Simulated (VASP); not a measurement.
# LiCo2O2 (I4/mmm) in VASP: single point with PBE+U

Aim: the single point of LiCo2O2 with PBE+U.

Everything below comes from runs of VASP 6.6.1. Logs are shortened: lines on timing, memory, paths and dates and some standing lists are left out, and cuts for length are marked.

**1. The cell of the first run**

Symmetry: I4/mmm, No. 139, tetragonal system. The conventional cell has a = 3.538 Å, b = 3.538 Å, c = 10.452 Å, α = 90.00°, β = 90.00°, γ = 90.00°. Within 3.8 Å of Li (site symmetry 4/mmm) lie 10 O at 2.92 to 3.72 Å and 8 Co at 3.16 Å and 4 Li at 3.54 Å. Co (site symmetry -4m2) has 4 O at 2.09 Å and 4 Co at 2.50 Å within 2.8 Å. O (site symmetry 4mm) has 4 Co at 2.09 Å within 2.8 Å.

**2. Single point, PBE+U, collinear spin, ferromagnetic start**

File INCAR:

```
PREC     = Accurate       # precision mode
ENCUT    = 520            # plane-wave cutoff, eV
EDIFF    = 1E-7           # SCF threshold, eV
ISMEAR   = -1             # smearing method
SIGMA    = 0.1            # smearing width, eV
LREAL    = F              # projectors in reciprocal space
LASPH    = T              # aspherical terms in the spheres
NELM     = 150            # most SCF steps
ALGO     = Normal         # electronic algorithm
ISIF     = 2              # what is computed and relaxed
LWAVE    = F              # write WAVECAR
LCHARG   = T              # write CHGCAR
ISPIN    = 2              # spin polarisation
MAGMOM   = 0 3 3 0 0      # initial moments
LORBIT   = 11             # projections on sites
LMAXMIX  = 4              # l up to which the mixer works
LDAU     = T              # DFT+U
LDAUTYPE = 2            
LDAUL    = -1 2 -1        # shell
LDAUU    = 0 3.5 0        # U, eV
LDAUJ    = 0 0 0        
LDAUPRINT= 1            
GGA      = PE             # functional
LELF     = T              # ELF
LVHAR    = T            
NBANDS   = 28             # bands
```

File KPOINTS:

```
regular mesh
0
Gamma
  8 8 8
```

File POSCAR:

```
LiCo2O2
1.0
   -1.7689875771      1.7689875771      5.2259497818
    1.7689875771     -1.7689875771      5.2259497818
    1.7689875771      1.7689875771     -5.2259497818
Li Co O
1 2 2
Direct
    0.0000000000      0.0000000000      0.0000000000
    0.7500000000      0.2500000000      0.5000000000
    0.2500000000      0.7500000000      0.5000000000
    0.3562282237      0.3562282237      0.0000000000
    0.6437717763      0.6437717763      0.0000000000
```

Potentials or basis: VASP PAW PBE potentials, release 64 (Li_sv, Co, O).

Command:

```console
> cat potpaw_PBE.64/Li_sv/POTCAR potpaw_PBE.64/Co/POTCAR potpaw_PBE.64/O/POTCAR > POTCAR
> mpirun -np 1 vasp_std > vasp.out
```

OUTCAR:

```text
PREC = Accurate
   ENCUT = 520
   EDIFF = 1E-7
   ISMEAR = -1
   LREAL = F
   LASPH = T
   NELM = 150
   ISIF = 2
   ISPIN = 2
   LORBIT = 11
   GGA = PE

 ion  position               nearest neighbor table
   1  0.000  0.000  0.000-
   2  0.750  0.250  0.500-   4 2.09   5 2.09   4 2.09   5 2.09   3 2.50   3 2.50   3 2.50   3 2.50

   3  0.250  0.750  0.500-   4 2.09   5 2.09   4 2.09   5 2.09   2 2.50   2 2.50   2 2.50   2 2.50

   4  0.356  0.356  0.000-   2 2.09   3 2.09   3 2.09   2 2.09
   5  0.644  0.644  0.000-   3 2.09   2 2.09   2 2.09   3 2.09

  LATTYP: Found a body centered tetragonal cell.
 ALAT       =     3.5379751542
 C/A-ratio  =     2.9542037770

  Lattice vectors:

 A1 = (  -1.7689875771,   1.7689875771,   5.2259497818)
 A2 = (   1.7689875771,  -1.7689875771,   5.2259497818)
 A3 = (   1.7689875771,   1.7689875771,  -5.2259497818)

Analysis of symmetry for initial positions (statically):
=====================================================================
 Subroutine PRICEL returns:
 Original cell was already a primitive cell.

 Routine SETGRP: Setting up the symmetry group for a
 body centered tetragonal supercell.

 Subroutine GETGRP returns: Found 16 space group operations
 (whereof 16 operations were pure point group operations)
 out of a pool of 16 trial point group operations.

The static configuration has the point symmetry D_4h.

Analysis of symmetry for dynamics (positions and initial velocities):
=====================================================================
 Subroutine PRICEL returns:
 Original cell was already a primitive cell.

 Routine SETGRP: Setting up the symmetry group for a
 body centered tetragonal supercell.

 Subroutine GETGRP returns: Found 16 space group operations
 (whereof 16 operations were pure point group operations)
 out of a pool of 16 trial point group operations.

The dynamic configuration has the point symmetry D_4h.

Analysis of structural, dynamic, and magnetic symmetry:
=====================================================================
 Subroutine PRICEL returns:
 Original cell was already a primitive cell.

 Routine SETGRP: Setting up the symmetry group for a
 body centered tetragonal supercell.

 Subroutine GETGRP returns: Found 16 space group operations
 (whereof 16 operations were pure point group operations)
 out of a pool of 16 trial point group operations.

The overall configuration has the point symmetry D_4h.

 Subroutine INISYM returns: Found 16 space group operations
 (whereof 16 operations are pure point group operations),
 and found     1 'primitive' translations

----------------------------------------------------------------------------------------

                                     Primitive cell

  volume of cell :      65.4146

  direct lattice vectors                    reciprocal lattice vectors
    -1.768987577  1.768987577  5.225949782     0.000000000  0.282647547  0.095676388
     1.768987577 -1.768987577  5.225949782     0.282647547  0.000000000  0.095676388
[... 150 lines left out ...]
  0.0000  0.0000  0.0000  0.2045 -0.0000
  0.0000  0.0000  0.0000 -0.0000  0.1541

 occupancies and eigenvectors

  o =  0.1541  v =  0.0000  0.0000  0.0000  0.0000  0.0000  0.0000 -0.0000  0.0000 -0.0000 -1.0000      0.0000  0.0000  0.0000  0.0000  0.0000  0.0000  0.0000  0.0000  0.0000  0.0000
  o =  0.2045  v =  0.0000  0.0000  0.0000  0.0000  0.0000  0.0000  0.0550 -0.0000 -0.9985  0.0000      0.0000  0.0000  0.0000  0.0000  0.0000  0.0000  0.0000  0.0000  0.0000  0.0000
  o =  0.2045  v =  0.0000  0.0000  0.0000  0.0000  0.0000  0.0000  0.9985  0.0000  0.0550 -0.0000      0.0000  0.0000  0.0000  0.0000  0.0000  0.0000  0.0000  0.0000  0.0000  0.0000
  o =  0.9338  v =  0.0000  0.0000  0.0000  0.0000  0.0000  1.0000  0.0000  0.0000  0.0000  0.0000      0.0000  0.0000  0.0000  0.0000  0.0000  0.0000  0.0000  0.0000  0.0000  0.0000
  o =  0.9441  v =  0.0000  0.0000  0.0000  0.0000  0.0000  0.0000  0.0000 -1.0000  0.0000 -0.0000      0.0000  0.0000  0.0000  0.0000  0.0000  0.0000  0.0000  0.0000  0.0000  0.0000
  o =  0.9630  v =  0.0000  0.0000  1.0000  0.0000  0.0000  0.0000  0.0000  0.0000  0.0000  0.0000      0.0000  0.0000  0.0000  0.0000  0.0000  0.0000  0.0000  0.0000  0.0000  0.0000
  o =  0.9656  v =  1.0000  0.0000  0.0000  0.0000  0.0000  0.0000  0.0000  0.0000  0.0000  0.0000      0.0000  0.0000  0.0000  0.0000  0.0000  0.0000  0.0000  0.0000  0.0000  0.0000
  o =  0.9727  v =  0.0000  0.9806 -0.0000  0.1962 -0.0000  0.0000  0.0000  0.0000  0.0000  0.0000      0.0000  0.0000  0.0000  0.0000  0.0000  0.0000  0.0000  0.0000  0.0000  0.0000
  o =  0.9727  v =  0.0000  0.1962  0.0000 -0.9806  0.0000  0.0000  0.0000  0.0000  0.0000  0.0000      0.0000  0.0000  0.0000  0.0000  0.0000  0.0000  0.0000  0.0000  0.0000  0.0000
  o =  0.9802  v =  0.0000 -0.0000  0.0000 -0.0000 -1.0000  0.0000  0.0000  0.0000  0.0000  0.0000      0.0000  0.0000  0.0000  0.0000  0.0000  0.0000  0.0000  0.0000  0.0000  0.0000

atom =   3  type =  2  l = 2

 onsite density matrix

spin component  1

  0.9656  0.0000  0.0000 -0.0000  0.0000
  0.0000  0.9727  0.0000  0.0000 -0.0000
  0.0000  0.0000  0.9630  0.0000  0.0000
 -0.0000  0.0000  0.0000  0.9727  0.0000
  0.0000 -0.0000  0.0000  0.0000  0.9802

spin component  2

  0.9338 -0.0000  0.0000  0.0000 -0.0000
 -0.0000  0.2045 -0.0000  0.0000  0.0000
  0.0000 -0.0000  0.9441  0.0000  0.0000
  0.0000  0.0000  0.0000  0.2045  0.0000
 -0.0000  0.0000  0.0000  0.0000  0.1541

 occupancies and eigenvectors

  o =  0.1541  v =  0.0000  0.0000  0.0000  0.0000  0.0000  0.0000 -0.0000 -0.0000 -0.0000  1.0000      0.0000  0.0000  0.0000  0.0000  0.0000  0.0000  0.0000  0.0000  0.0000  0.0000
  o =  0.2045  v =  0.0000  0.0000  0.0000  0.0000  0.0000  0.0000  0.5992 -0.0000 -0.8006  0.0000      0.0000  0.0000  0.0000  0.0000  0.0000  0.0000  0.0000  0.0000  0.0000  0.0000
  o =  0.2045  v =  0.0000  0.0000  0.0000  0.0000  0.0000  0.0000 -0.8006  0.0000 -0.5992 -0.0000      0.0000  0.0000  0.0000  0.0000  0.0000  0.0000  0.0000  0.0000  0.0000  0.0000
  o =  0.9338  v =  0.0000  0.0000  0.0000  0.0000  0.0000  1.0000  0.0000  0.0000  0.0000  0.0000      0.0000  0.0000  0.0000  0.0000  0.0000  0.0000  0.0000  0.0000  0.0000  0.0000
  o =  0.9441  v =  0.0000  0.0000  0.0000  0.0000  0.0000  0.0000 -0.0000 -1.0000  0.0000  0.0000      0.0000  0.0000  0.0000  0.0000  0.0000  0.0000  0.0000  0.0000  0.0000  0.0000
  o =  0.9630  v =  0.0000 -0.0000 -1.0000 -0.0000 -0.0000  0.0000  0.0000  0.0000  0.0000  0.0000      0.0000  0.0000  0.0000  0.0000  0.0000  0.0000  0.0000  0.0000  0.0000  0.0000
  o =  0.9656  v =  1.0000  0.0000  0.0000  0.0000  0.0000  0.0000  0.0000  0.0000  0.0000  0.0000      0.0000  0.0000  0.0000  0.0000  0.0000  0.0000  0.0000  0.0000  0.0000  0.0000
  o =  0.9727  v =  0.0000  0.0591  0.0000 -0.9983  0.0000  0.0000  0.0000  0.0000  0.0000  0.0000      0.0000  0.0000  0.0000  0.0000  0.0000  0.0000  0.0000  0.0000  0.0000  0.0000
  o =  0.9727  v =  0.0000 -0.9983  0.0000 -0.0591 -0.0000  0.0000  0.0000  0.0000  0.0000  0.0000      0.0000  0.0000  0.0000  0.0000  0.0000  0.0000  0.0000  0.0000  0.0000  0.0000
  o =  0.9802  v =  0.0000 -0.0000 -0.0000  0.0000  1.0000  0.0000  0.0000  0.0000  0.0000  0.0000      0.0000  0.0000  0.0000  0.0000  0.0000  0.0000  0.0000  0.0000  0.0000  0.0000

 number of electron      33.0000004 magnetization       5.2023010

 Free energy of the ion-electron system (eV)
  ---------------------------------------------------
  ext. energy  EPLUGINS =         0.00000000
  ---------------------------------------------------
  free energy    TOTEN  =       -24.86387392 eV

  energy without entropy =      -24.80511319  energy(sigma->0) =      -24.83449356

 E-fermi :   4.7967     XC(G=0):  -9.8004

 val. band max:        4.7944994362   @ k =   0.5000   0.5000   0.1250
 cond. band min:       4.8003339252   @ k =   0.3750  -0.0000   0.0000
 fundamental gap:      0.0058344890
 Fermi energy:         4.7966764606

 spin component 1

 k-point     1 :       0.0000    0.0000    0.0000
  band No.  band energies     occupation
      1     -43.1352      1.00000
      2     -14.4670      1.00000
      3     -13.9904      1.00000
      4      -2.3642      1.00000
      5      -2.2029      1.00000
      6      -2.1347      1.00000
[... 1481 lines left out ...]
     27      14.8977      0.00000
     28      16.2426      0.00000

 [... further k-points ...]

------------------------ aborting loop because EDIFF is reached ----------------------------------------

  FORCE on cell =-STRESS in cart. coord.  units (eV):
  Direction    XX          YY          ZZ          XY          YZ          ZX
  --------------------------------------------------------------------------------------
  -------------------------------------------------------------------------------------
  Total       -1.0222310     -1.0222310     -0.5086871      0.0000000      0.0000000      0.0000000
  in kB      -25.0371461    -25.0371461    -12.4590966      0.0000000      0.0000000      0.0000000
  external PRESSURE =     -20.8444629 kB  Pullay stress =       0.0000000 kB

 VOLUME and BASIS-vectors are now :
 -----------------------------------------------------------------------------
  energy-cutoff  :      520.00
  volume of cell :       65.41
      direct lattice vectors                 reciprocal lattice vectors
    -1.768987577  1.768987577  5.225949782     0.000000000  0.282647547  0.095676388
     1.768987577 -1.768987577  5.225949782     0.282647547  0.000000000  0.095676388
     1.768987577  1.768987577 -5.225949782     0.282647547  0.282647547  0.000000000

 POSITION                                       TOTAL-FORCE (eV/Angst)
 -----------------------------------------------------------------------------------
      0.00000      0.00000      0.00000         0.000000      0.000000     -0.000000
     -0.00000      1.76899      2.61297         0.000000      0.000000     -0.000000
      1.76899     -0.00000      2.61297         0.000000      0.000000     -0.000000
      0.00000      0.00000      3.72326         0.000000      0.000000     -0.181785
      0.00000      0.00000      6.72864        -0.000000     -0.000000      0.181785
 -----------------------------------------------------------------------------------
    total drift:                                0.000000      0.000000      0.000000

  FREE ENERGIE OF THE ION-ELECTRON SYSTEM (eV)
  ---------------------------------------------------
  free  energy   TOTEN  =       -24.8638739188 eV

  energy  without entropy=      -24.8051131925  energy(sigma->0) =      -24.83449356

 total charge

# of ion       s       p       d       tot
------------------------------------------
    1        2.000   0.018   0.000   2.018
    2        0.354   0.403   7.268   8.026
    3        0.354   0.403   7.268   8.026
    4        1.569   3.345   0.000   4.914
    5        1.569   3.345   0.000   4.914
--------------------------------------------------
tot          5.846   7.515  14.536  27.897

 magnetization (x)

# of ion       s       p       d       tot
------------------------------------------
    1       -0.003  -0.004   0.000  -0.007
    2        0.011   0.011   2.412   2.435
    3        0.011   0.011   2.412   2.435
    4        0.009   0.163   0.000   0.172
    5        0.009   0.163   0.000   0.172
--------------------------------------------------
tot          0.037   0.346   4.825   5.208
```

Run time: 12 min. Hardware: 1 thread of AMD EPYC 7R13 (Zen 3), shared host; peak memory 0.47 GiB.

What came out:

| Quantity | Value |
| --- | --- |
| Free energy | -24.8639 eV |
| Largest force | 0.182 eV/Å |
| Net moment | 5.20 μB per cell |
| Site moments | Li -0.01; Co +2.44; O +0.17 μB |
| Valence electrons inside the program's atomic spheres | Li 2.02; Co 8.03; O 4.91 |

Forces in eV/Å, atoms in the order of the input:
```
Li   0.000  0.000  0.000
Co   0.000  0.000  0.000
Co   0.000  0.000  0.000
O    0.000  0.000 -0.182
O    0.000  0.000  0.182
```

Eigenvalues of the final occupation matrices:
```tsv
site	spin	trace	eigenvalues
site 2 d	1	4.85	0.96 0.97 0.97 0.97 0.98
site 2 d	2	2.44	0.15 0.20 0.20 0.93 0.94
site 3 d	1	4.85	0.96 0.97 0.97 0.97 0.98
site 3 d	2	2.44	0.15 0.20 0.20 0.93 0.94
```

Caveat: the cutoff is under 1.25 times the usual one of these potentials, so pressure, stress and relaxed cells hold a basis-set (Pulay) error. The state reached can hang on the start; a lower one may exist.
